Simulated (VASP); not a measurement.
A convergence study with VASP on LiCl (rock salt): a few settings are varied, all else stays as given below, so the limit is that of these other settings. The cell's lengths are 1 % over those of the tabulated start and one atom is moved, so it is off equilibrium.

```xyz
2
Lattice="0.0000 2.5957 2.5957 2.5957 0.0000 2.5957 2.5957 2.5957 0.0000" Properties=species:S:1:pos:R:3 pbc="T T T"
Li     0.0000     0.0000     0.0000
Cl     2.6563     2.5957     2.5957
```

These are PBE GGA, VASP's PBE PAW potentials (set 64) (plane waves; VASP) values and carry that method's errors. The last row used: ADDGRID = .TRUE., 600 eV cut-off, 10×10×10 Γ-centred mesh, Gaussian smearing of 0.050 eV, potentials Li_sv Cl.

Gaps are read on the run's mesh, which can miss a band edge.

| setting | E (eV/atom) | pressure (GPa) | gap on the mesh (eV) | plane waves |
|---|---|---|---|---|
| ADDGRID = unset, ENCUT = 300, PREC = Low | -4.0068 | -3.52 | 6.674 | 424 |
| ADDGRID = unset, ENCUT = 300, PREC = Normal | -4.0067 | -3.58 | 6.672 | 424 |
| ADDGRID = .TRUE., ENCUT = 300, PREC = Normal | -4.0066 | -3.60 | 6.672 | 424 |
| ADDGRID = unset, ENCUT = 300, PREC = Accurate | -4.0054 | -3.62 | 6.671 | 424 |
| ADDGRID = .TRUE., ENCUT = 300, PREC = Accurate | -4.0054 | -3.62 | 6.671 | 424 |
| ADDGRID = unset, ENCUT = 400, PREC = Low | -3.7150 | -1.59 | 6.278 | 647 |
| ADDGRID = unset, ENCUT = 400, PREC = Normal | -3.7151 | -1.66 | 6.275 | 647 |
| ADDGRID = .TRUE., ENCUT = 400, PREC = Normal | -3.7150 | -1.67 | 6.275 | 647 |
| ADDGRID = unset, ENCUT = 400, PREC = Accurate | -3.7147 | -1.68 | 6.277 | 647 |
| ADDGRID = .TRUE., ENCUT = 400, PREC = Accurate | -3.7147 | -1.68 | 6.277 | 647 |
| ADDGRID = unset, ENCUT = 500, PREC = Low | [?] | [?] | [?] | 907 |
| ADDGRID = unset, ENCUT = 500, PREC = Normal | -3.6920 | -0.82 | 6.139 | 907 |
| ADDGRID = .TRUE., ENCUT = 500, PREC = Normal | -3.6919 | -0.82 | 6.139 | 907 |
| ADDGRID = unset, ENCUT = 500, PREC = Accurate | -3.6920 | -0.82 | 6.139 | 907 |
| ADDGRID = .TRUE., ENCUT = 500, PREC = Accurate | -3.6920 | -0.82 | 6.139 | 907 |
| ADDGRID = unset, ENCUT = 600, PREC = Low | -3.6914 | -0.71 | 6.141 | 1211 |
| ADDGRID = unset, ENCUT = 600, PREC = Normal | [?] | -0.78 | 6.138 | 1211 |
| ADDGRID = .TRUE., ENCUT = 600, PREC = Normal | -3.6915 | -0.78 | 6.138 | 1211 |
| ADDGRID = unset, ENCUT = 600, PREC = Accurate | -3.6915 | -0.78 | 6.138 | 1211 |
| ADDGRID = .TRUE., ENCUT = 600, PREC = Accurate | -3.6915 | -0.78 | 6.138 | 1211 |

Question: Some entries are withheld; supply them.

Answer: 
- ADDGRID = unset, ENCUT = 600, PREC = Normal, E (eV/atom): -3.6916
- ADDGRID = unset, ENCUT = 500, PREC = Low, E (eV/atom): -3.6917
- ADDGRID = unset, ENCUT = 500, PREC = Low, pressure (GPa): -0.76
- ADDGRID = unset, ENCUT = 500, PREC = Low, gap on the mesh (eV): 6.144

Left out are rungs that failed or repeat a setting and relaxations that didn't move; long series are thinned to 24 rows.

The compound is LiCl in the rock salt structure. The cell was not relaxed at this level, it is distorted from the ideal structure.
